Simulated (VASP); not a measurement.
# Ti19Al5 in VASP: a series of runs, part 2 of 2

VASP 6.6.1. Earlier steps stand in the parts before.

### 3 Single point, PBE

INCAR reads:

```
PREC = Accurate
ENCUT = 520
EDIFF = 1E-7
ISMEAR = -1
SIGMA = 0.156
LREAL = Auto
LASPH = True
NELM = 80
ALGO = Normal
ISIF = 2
LWAVE = False
LCHARG = False
GGA = PE
NBANDS = 140
ISYM = 0
```

KPOINTS reads:

```
Automatic mesh
0
Gamma
  1 1 1
  0.25 0.25 0.25
```

POSCAR reads:

```
Ti19Al5
1.0
    7.7665530000     -0.1286440000      0.2320170000
   -0.1286440000      7.6697090000      0.0303640000
    0.2320170000      0.0303640000      7.4366650000
Ti Al
19 5
Direct
    0.8301390108      0.4315901848      0.2967750776
    0.4242591769      0.1957735393      0.3822724556
    0.7888339244      0.9606545772      0.8363092601
    0.3617118640      0.2094864550      0.6960516376
    0.1673931310      0.7266688230      0.1402223141
    0.0301877734      0.1261958015      0.2176064290
    0.5555955246      0.2385795872      1.0268417580
    0.1901359423      0.3734186115      0.0111896591
    0.8656754482      0.2890222143      0.9493042525
    0.9376978431      0.7151523885      0.4993904220
    0.2812053015      0.8099570595      0.5989140365
    0.5733497595      0.8778794315      0.5757880956
    0.1258579053      0.9711867976      0.8855138305
    0.4178908216      0.8595440867      0.2860996197
    0.7467892742      1.0041563072      0.2245189196
    0.1113915562      0.4671780752      0.6060126240
    0.7034521438      0.2246338765      0.6086297233
    0.3417929696      0.5817271677      0.8067619903
    0.6766755752      0.6336023006      0.1234022324
    0.4939188473      0.5373594386      0.4638115404
    0.9669803881      0.6659711236      0.8695990157
    0.1071900056      0.0608076112      0.4930400568
    0.6961369961      0.5470241031      0.7764840211
    0.4218960169     -0.1021856087     -0.0619064170
```

Potentials or basis: VASP PAW PBE potentials, release 64 (Ti_sv, Al).

Command:

```sh
cat potpaw_PBE.64/Ti_sv/POTCAR potpaw_PBE.64/Al/POTCAR > POTCAR
mpirun -np 1 vasp_std > vasp.out
```

OUTCAR:

```text
PREC = Accurate
   ENCUT = 520
   EDIFF = 1E-7
   ISMEAR = -1
   LREAL = Auto
   LASPH = True
   NELM = 80
   ISIF = 2
   GGA = PE
   ISYM = 0

 ion  position               nearest neighbor table
   1  0.830  0.432  0.297-  19 2.40  10 2.79   9 2.82   6 2.90  17 2.90  20 2.96
   2  0.424  0.196  0.382-   4 2.36  14 2.68  22 2.72  20 2.74   7 2.79  17 2.83
   3  0.789  0.961  0.836-  13 2.67  12 2.70  21 2.71   9 2.72  17 2.75  15 2.91  24 2.93
   4  0.362  0.209  0.696-   2 2.36  17 2.69  22 2.78  13 2.85  24 3.05
   5  0.167  0.727  0.140-  14 2.48  21 2.65  13 2.70  24 2.71   8 2.89
   6  0.030  0.126  0.218-  22 2.23  15 2.36   8 2.66   9 2.75  13 2.82   1 2.90
   7  0.556  0.239  0.027-   9 2.46   2 2.79  15 2.83  24 2.88  23 3.13
   8  0.190  0.373  0.011-  18 2.42   9 2.65   6 2.66   5 2.89  21 3.10
   9  0.866  0.289  0.949-   7 2.46   8 2.65   3 2.72   6 2.75  23 2.77   1 2.82  21 3.02
  10  0.938  0.715  0.499-  16 2.52   1 2.79  21 2.80  11 2.88  22 2.92  23 2.96
  11  0.281  0.810  0.599-  12 2.31  18 2.40  14 2.52  22 2.54  13 2.71  20 2.86  10 2.88  24 2.89
                            16 2.90
  12  0.573  0.878  0.576-  11 2.31  14 2.54   3 2.70  20 2.81  17 2.83  24 2.88  23 3.14
  13  0.126  0.971  0.886-  24 2.44  21 2.62   3 2.67   5 2.70  11 2.71   6 2.82   4 2.85  22 3.01

[... 193 lines left out ...]
      3     -49.5253      2.00000
      4     -49.5097      2.00000
      5     -49.4916      2.00000
      6     -49.4259      2.00000
[... 125 lines left out ...]
    132       7.8303      0.04529
    133       7.8906      0.03100
 [bands above 133 left out]

------------------------ aborting loop because EDIFF is reached ----------------------------------------

  FORCE on cell =-STRESS in cart. coord.  units (eV):
  Direction    XX          YY          ZZ          XY          YZ          ZX
  --------------------------------------------------------------------------------------
  -------------------------------------------------------------------------------------
  Total        1.2269536     -3.2795695      9.0406376      4.6006370     -1.1826459      8.8302590
  in kB        4.4431181    -11.8761745     32.7385011     16.6601035     -4.2826685     31.9766655
  external PRESSURE =       8.4351482 kB  Pullay stress =       0.0000000 kB

 VOLUME and BASIS-vectors are now :
 -----------------------------------------------------------------------------
  energy-cutoff  :      520.00
  volume of cell :      442.44
      direct lattice vectors                 reciprocal lattice vectors
     7.766553000 -0.128644000  0.232017000     0.128913747  0.002178228 -0.004030882
    -0.128644000  7.669709000  0.030364000     0.002178228  0.130421956 -0.000600473
     0.232017000  0.030364000  7.436665000    -0.004030882 -0.000600473  0.134597090

 POSITION                                       TOTAL-FORCE (eV/Angst)
 -----------------------------------------------------------------------------------
      6.46065      3.21239      2.41273         0.295640     -1.410142      0.183400
      3.35854      1.45855      2.94721         0.268090      0.048153     -0.819060
      6.19698      7.29186      6.43154        -0.841128     -0.705021      0.148326
      2.94380      1.58130      5.26659        -0.211072     -0.235908      1.252981
      1.23912      5.55606      1.10369        -1.467613     -0.895800      1.204788
      0.26871      0.97061      1.62910         0.295730      1.353739     -3.482784
[... 16 lines left out ...]
      5.51637      4.12954      5.95258        -0.869916     -0.100507     -1.290458
      3.37883      6.86018      7.10144         2.268757      0.290405     -0.380277
 -----------------------------------------------------------------------------------
    total drift:                                0.025598     -0.029128     -0.005030

  FREE ENERGIE OF THE ION-ELECTRON SYSTEM (eV)
  ---------------------------------------------------
  free  energy   TOTEN  =      -160.3810181570 eV

  energy  without entropy=     -157.6112584138  energy(sigma->0) =     -158.99613829
```

OSZICAR:

```text
N       E                     dE             d eps       ncg     rms          rms(c)
DAV:   1     0.357195707914E+04    0.35720E+04   -0.12045E+05   280   0.206E+03
DAV:   2     0.343527470527E+03   -0.32284E+04   -0.31810E+04   280   0.669E+02
DAV:   3    -0.892159423730E+02   -0.43274E+03   -0.41873E+03   424   0.213E+02
[... 25 lines left out ...]
DAV:  29    -0.160381017484E+03   -0.18019E-06   -0.25360E-06   208   0.350E-03    0.637E-04
DAV:  30    -0.160381017717E+03   -0.23273E-06   -0.18717E-06   176   0.180E-03    0.548E-04
DAV:  31    -0.160381017926E+03   -0.20935E-06   -0.14592E-06   176   0.152E-03    0.207E-04
DAV:  32    -0.160381018065E+03   -0.13910E-06   -0.11328E-06   176   0.781E-04    0.200E-04
DAV:  33    -0.160381018157E+03   -0.92008E-07   -0.89946E-07   152   0.647E-04
   1 F= -.16038102E+03 E0= -.15899614E+03  d E =-.276976E+01
```

Run time: 3 min. Hardware: 1 thread of Intel Xeon Platinum 8488C (Sapphire Rapids), shared host; peak memory 0.47 GiB.

What came out:

| Item | Value |
| --- | --- |
| Free energy | -160.3810 eV |
| Pressure | 0.8 GPa |
| Largest force | 4.013 eV/Å |
| Band gap on the k mesh | zero (an odd number of electrons rules out a gap without spin polarisation) |

Forces on the atoms (eV/Å):
```
Ti   0.296 -1.410  0.183
Ti   0.268  0.048 -0.819
Ti  -0.841 -0.705  0.148
Ti  -0.211 -0.236  1.253
Ti  -1.468 -0.896  1.205
Ti   0.296  1.354 -3.483
Ti  -0.770  0.779 -0.546
Ti   0.125 -0.364  0.479
Ti   0.905  0.472 -0.303
Ti  -0.889  1.677 -0.112
Ti  -1.554 -0.117  0.032
Ti   1.303  0.000  0.616
Ti  -1.070  1.843 -0.456
Ti   0.692  0.640 -0.966
Ti  -0.676 -0.400  0.362
Ti  -0.437 -1.905 -1.396
Ti   1.231  0.153 -0.781
Ti   0.824 -0.348  1.588
Ti  -0.739  0.518  0.408
Al   0.170 -0.253 -0.165
Al   1.466 -0.675  0.439
Al  -0.317 -0.364  3.984
Al  -0.870 -0.101 -1.290
Al   2.269  0.290 -0.380
```

Stress tensor (GPa, compression positive):
```
 0.44  1.67  3.20
 1.67 -1.19 -0.43
 3.20 -0.43  3.27
```

Caveat: the k points lie up to 0.85 Å⁻¹ apart, too coarse for converged energies and pressures of a metal; the atoms stand as in a frame of molecular dynamics.

### 4 Single point, PBE

INCAR reads:

```
SYSTEM = Ti19Al5
PREC = Accurate
ENCUT = 520
EDIFF = 1E-6
ISMEAR = -1
SIGMA = 0.0862
LREAL = Auto
LASPH = .TRUE.
NELM = 80
ALGO = Normal
ISIF = 2
LWAVE = .FALSE.
LCHARG = .FALSE.
GGA = PE
NBANDS = 140
ISYM = 0
```

KPOINTS is that of step 3.

POSCAR reads:

```
Ti19Al5
1.0
    7.7665530000     -0.1286440000      0.2320170000
   -0.1286440000      7.6697090000      0.0303640000
    0.2320170000      0.0303640000      7.4366650000
Ti Al
19 5
Direct
    0.8340303033      0.4012425941      0.2643939805
    0.4073162158      0.1539661918      0.3753425338
    0.7488238879      0.9348540575      0.8741641878
    0.3572668312      0.2151869665      0.7021413610
    0.1375518555      0.7232970663      0.1828876841
    0.0596594260      0.1598848772      0.2212602362
    0.5267671035      0.2693597351      0.0315058212
    0.1259195960      0.3989090078      0.0315107699
    0.8524021184      0.2891292203      0.9019705874
    0.9191396473      0.7426263415      0.4756575522
    0.2777617530      0.7844175300      0.5780922628
    0.5899294914      0.8719044861      0.5807273585
    0.0999389122      1.0123267123      0.9064762478
    0.4504794671      0.8512053311      0.2633807099
    0.7519891267     -0.0120290292      0.2109420000
    0.1059244819      0.4102461217      0.5628104811
    0.7524474021      0.1987384406      0.5439941045
    0.3401683817      0.5720247009      0.8703275184
    0.6907894344      0.6411234192      0.1292272862
    0.4826215401      0.4821415101      0.4799856997
    1.0157472220      0.6563897476      0.8289563613
    0.0122960482      0.0504598549      0.5993416329
    0.6727372490      0.5588748942      0.7218022923
    0.4257153310      0.9178094954      0.9131529306
```

Command:

```sh
cat potpaw_PBE.64/Ti_sv/POTCAR potpaw_PBE.64/Al/POTCAR > POTCAR
mpirun -np 1 vasp_std > vasp.out
```

Run time: 2.4 min. Hardware: 1 thread of Intel Xeon Platinum 8488C (Sapphire Rapids), shared host; peak memory 0.45 GiB.

Results (log left out):

| Item | Value |
| --- | --- |
| Free energy | -161.9556 eV |
| Pressure | -2.4 GPa |
| Largest force | 2.547 eV/Å |
| Band gap on the k mesh | zero (an odd number of electrons rules out a gap without spin polarisation) |

Forces in eV/Å, atoms in the order of the input:
```
Ti  -0.616  0.206  0.333
Ti   0.006  0.064  0.244
Ti   1.237 -0.434 -0.865
Ti   0.608 -0.452  0.498
Ti  -0.645  0.357  0.149
Ti   0.129 -1.726  1.868
Ti  -0.564 -0.048  0.216
Ti   1.354 -0.144 -0.048
Ti   0.423 -0.428 -0.049
Ti  -0.811 -0.543 -0.326
Ti  -1.201  0.552  0.025
Ti  -0.297 -0.052 -0.442
Ti   0.258 -0.386  1.088
Ti  -0.055 -0.825 -0.580
Ti   0.770  1.125  0.471
Ti  -0.589  0.458 -0.454
Ti  -2.133  1.338 -0.301
Ti   0.822  0.286 -0.301
Ti   0.559 -0.240 -0.578
Al  -0.458  0.934 -1.477
Al  -1.064  0.389  0.034
Al   1.824 -0.025 -1.041
Al   1.441 -0.435  1.339
Al  -0.997  0.028  0.194
```

Stress tensor (GPa, compression positive):
```
-1.87  0.47  1.46
 0.47 -3.84 -0.80
 1.46 -0.80 -1.35
```

Levels at points of the mesh, in eV from the Fermi level:
```tsv
k point	band 119	band 120	band 121	band 122	band 123	band 124
(0.25, 0.25, 0.25)	-0.17	-0.13	-0.06	0.01	0.05	0.11
```

Caveat: the k points lie up to 0.85 Å⁻¹ apart, too coarse for converged energies and pressures of a metal; the atoms stand as in a frame of molecular dynamics.

### 5 Overview

| cell | smearing | gap on the mesh (eV) | pressure (GPa) | largest force (eV/Å) |
| --- | --- | --- | --- | --- |
| as given, atomic positions A | fermi-dirac 0.156 eV | none | -0.2 | 2.96 |
| as given, atomic positions B | fermi-dirac 0.156 eV | none | 0.8 | 4.01 |
| as given, atomic positions C | fermi-dirac 0.0862 eV | none | -2.4 | 2.55 |

Alike in all rows: task single point; level PBE; potentials or basis VASP PAW PBE potentials, release 64 (Ti_sv, Al); no spin polarisation; k mesh 1 × 1 × 1, shifted; cutoff (eV) 520.

Caveats: all runs use coarse meshes; the atoms stand as in a frame of molecular dynamics.

Total energies depend on the potentials used, so only differences within one code and one set of settings carry meaning.
